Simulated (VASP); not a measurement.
A hop in Al (fcc): Si adatom between hollow sites of the close-packed face, in a supercell of 37 atoms. Nudged elastic band with 3 images between relaxed ends, without a climbing image, so the barrier is a lower bound. These are PBE GGA, VASP's PBE PAW potentials (set 64) (plane waves; VASP) values and carry that method's errors. Run with PREC = Normal, LREAL = Auto, ISYM = 0, 400 eV cut-off, 3×3×1 Monkhorst-Pack mesh, first-order Methfessel-Paxton smearing of 0.10 eV, potentials Al Si.

The cell holds a wide vacuum, so values per volume refer to the whole cell.

First end (POSCAR):

```
Al36Si
1.0
     8.561153    0.000000    0.000000
     4.280577    7.414177    0.000000
     0.000000    0.000000   20.940951
Al Si
36 1
Direct
     0.998598    0.998598    0.332376
     0.336137    0.998597    0.332376
     0.666053    0.001232    0.332743
     0.998597    0.336137    0.332376
     0.335278    0.335278    0.329770
     0.662777    0.335283    0.329770
     0.001232    0.666053    0.332743
     0.335283    0.662777    0.329770
     0.666054    0.666054    0.332739
     0.111110    0.111110    0.444453
     0.444523    0.113215    0.444260
     0.775594    0.113215    0.444260
     0.113215    0.444523    0.444260
     0.444444    0.444444    0.444096
     0.775592    0.444528    0.444257
     0.113215    0.775594    0.444260
     0.444528    0.775592    0.444257
     0.777776    0.777776    0.444646
     0.889385    0.221975    0.553427
     0.221974    0.221974    0.553428
     0.555120    0.223092    0.557149
     0.889012    0.555308    0.553103
     0.223091    0.555120    0.557149
     0.555121    0.555121    0.557148
     0.889012    0.889011    0.553103
     0.221975    0.889385    0.553427
     0.555308    0.889012    0.553103
     0.999372    0.999372    0.663485
     0.334588    0.999373    0.663485
     0.667536    0.998261    0.665153
     0.999372    0.334588    0.663485
     0.327464    0.327464    0.672705
     0.678404    0.327464    0.672706
     0.998261    0.667536    0.665153
     0.327464    0.678404    0.672706
     0.667536    0.667536    0.665153
     0.444444    0.444444    0.756867
```

Last end:

```
Al36Si
1.0
     8.561153    0.000000    0.000000
     4.280577    7.414177    0.000000
     0.000000    0.000000   20.940951
Al Si
36 1
Direct
     0.999421    0.999421    0.332472
     0.334630    0.997407    0.332769
     0.667825   -0.000579    0.332471
     0.997407    0.334630    0.332769
     0.334629    0.334629    0.332769
     0.665506    0.335654    0.328861
    -0.000579    0.667825    0.332471
     0.335654    0.665506    0.328861
     0.665506    0.665506    0.328861
     0.110063    0.110063    0.443855
     0.446541    0.110063    0.443855
     0.777577    0.111513    0.445522
     0.110063    0.446541    0.443855
     0.445766    0.445766    0.443784
     0.775133    0.445767    0.443784
     0.111513    0.777577    0.445522
     0.445767    0.775133    0.443784
     0.777577    0.777577    0.445522
     0.889451    0.223410    0.555362
     0.222222    0.222222    0.553832
     0.553806    0.223410    0.555362
     0.889451    0.553806    0.555362
     0.223410    0.553806    0.555362
     0.555556    0.555556    0.553140
     0.888889    0.888889    0.556091
     0.223410    0.889451    0.555362
     0.553806    0.889451    0.555362
     0.999964    0.999964    0.667800
     0.331780    1.003106    0.664707
     0.666739    0.999964    0.667800
     1.003106    0.331780    0.664707
     0.331781    0.331781    0.664707
     0.674391    0.317885    0.669588
     0.999964    0.666739    0.667800
     0.317885    0.674391    0.669588
     0.674391    0.674391    0.669588
     0.555555    0.555555    0.752044
```

**Question.** Predict the energy profile and the barrier.

**Answer.** 
```json
[
 {"image": "0", "path length (Å)": "0.00", "E − E(first end) (eV)": "0.000"},
 {"image": "1", "path length (Å)": "0.51", "E − E(first end) (eV)": "0.043"},
 {"image": "2", "path length (Å)": "1.03", "E − E(first end) (eV)": "0.078"},
 {"image": "3", "path length (Å)": "1.55", "E − E(first end) (eV)": "0.139"},
 {"image": "4", "path length (Å)": "2.06", "E − E(first end) (eV)": "0.115"}
]
```
The highest image is number 3 (counting the first end as 0), 1.55 Å along the path. The barrier is 0.14 eV forward and 0.02 eV back; the ends differ by 0.12 eV.

The cell is a thin slab with vacuum, built from Al (fcc): Si adatom between hollow sites of the close-packed face.
